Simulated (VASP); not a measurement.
Given:

```
CELL_PARAMETERS angstrom
      0.00000     2.15853     2.15853
      2.15853     0.00000     2.15853
      2.15853     2.15853     0.00000
ATOMIC_POSITIONS crystal
  Be 0.25000 0.25000 0.25000
  Be 0.75000 0.75000 0.75000
  C  0.00000 0.00000 0.00000
```

The numbers are results of PBEsol GGA, VASP's PBE PAW potentials (set 64) (plane waves; VASP 6.6.1), not measurements. Run with 600 eV cut-off, 12×12×12 Γ-centred mesh, Gaussian smearing of 0.050 eV, potentials Be C.

Each row applies one change to this cell, which was relaxed at other settings and keeps the small stress of the first row; at a fixed cut-off the stress holds a Pulay part, so it need not integrate to ΔE exactly. Stress is in GPa, positive when the cell is compressed; gaps are those on the k-mesh, and 0.00 means metallic.

```json
[
 {"change": "none", "ΔE (meV/atom)": "0.0", "σxx": "-0.34", "σyy": "-0.34", "σzz": "-0.34", "largest shear component, with its sign (GPa)": "0.00", "gap (eV)": "1.06"},
 {"change": "isotropic strain of +0.5 %", "ΔE (meV/atom)": "1.1", "σxx": "-3.31", "σyy": "-3.31", "σzz": "-3.31", "largest shear component, with its sign (GPa)": "0.00", "gap (eV)": "1.06"},
 {"change": "isotropic strain of -0.5 %", "ΔE (meV/atom)": "0.9", "σxx": "2.82", "σyy": "2.82", "σzz": "2.82", "largest shear component, with its sign (GPa)": "0.00", "gap (eV)": "1.07"},
 {"change": "isotropic strain of +1.0 %", "ΔE (meV/atom)": "4.0", "σxx": "-6.12", "σyy": "-6.12", "σzz": "-6.12", "largest shear component, with its sign (GPa)": "0.00", "gap (eV)": "1.05"},
 {"change": "isotropic strain of -1.0 %", "ΔE (meV/atom)": "3.7", "σxx": "6.15", "σyy": "6.15", "σzz": "6.15", "largest shear component, with its sign (GPa)": "0.00", "gap (eV)": "1.08"},
 {"change": "isotropic strain of +1.5 %", "ΔE (meV/atom)": "8.7", "σxx": "-8.77", "σyy": "-8.77", "σzz": "-8.77", "largest shear component, with its sign (GPa)": "0.00", "gap (eV)": "1.04"},
 {"change": "isotropic strain of -1.5 %", "ΔE (meV/atom)": "8.6", "σxx": "9.69", "σyy": "9.69", "σzz": "9.69", "largest shear component, with its sign (GPa)": "0.00", "gap (eV)": "1.08"},
 {"change": "isotropic strain of +2.0 %", "ΔE (meV/atom)": "?", "σxx": "?", "σyy": "?", "σzz": "?", "largest shear component, with its sign (GPa)": "?", "gap (eV)": "?"},
 {"change": "isotropic strain of -2.0 %", "ΔE (meV/atom)": "?", "σxx": "?", "σyy": "?", "σzz": "?", "largest shear component, with its sign (GPa)": "?", "gap (eV)": "?"},
 {"change": "isotropic strain of +2.5 %", "ΔE (meV/atom)": "23.3", "σxx": "-13.62", "σyy": "-13.62", "σzz": "-13.62", "largest shear component, with its sign (GPa)": "0.00", "gap (eV)": "1.03"},
 {"change": "isotropic strain of -2.5 %", "ΔE (meV/atom)": "25.0", "σxx": "17.37", "σyy": "17.37", "σzz": "17.37", "largest shear component, with its sign (GPa)": "0.00", "gap (eV)": "1.09"},
 {"change": "isotropic strain of +3.0 %", "ΔE (meV/atom)": "33.0", "σxx": "-15.84", "σyy": "-15.84", "σzz": "-15.84", "largest shear component, with its sign (GPa)": "0.00", "gap (eV)": "1.02"},
 {"change": "isotropic strain of -3.0 %", "ΔE (meV/atom)": "36.7", "σxx": "21.55", "σyy": "21.55", "σzz": "21.55", "largest shear component, with its sign (GPa)": "0.00", "gap (eV)": "1.10"}
]
```

Question: Fill in the missing entries.

Answer: 
- isotropic strain of -2.0 %, ΔE (meV/atom): 15.7
- isotropic strain of -2.0 %, σxx: 13.42
- isotropic strain of -2.0 %, σyy: 13.42
- isotropic strain of -2.0 %, σzz: 13.42
- isotropic strain of -2.0 %, largest shear component, with its sign (GPa): 0.00
- isotropic strain of -2.0 %, gap (eV): 1.09
- isotropic strain of +2.0 %, ΔE (meV/atom): 15.2
- isotropic strain of +2.0 %, σxx: -11.27
- isotropic strain of +2.0 %, σyy: -11.27
- isotropic strain of +2.0 %, σzz: -11.27
- isotropic strain of +2.0 %, largest shear component, with its sign (GPa): 0.00
- isotropic strain of +2.0 %, gap (eV): 1.04

Failed runs are left out, and for metals the shear rows, which the mesh's noise covers.

The compound is Be2C in the antifluorite structure.
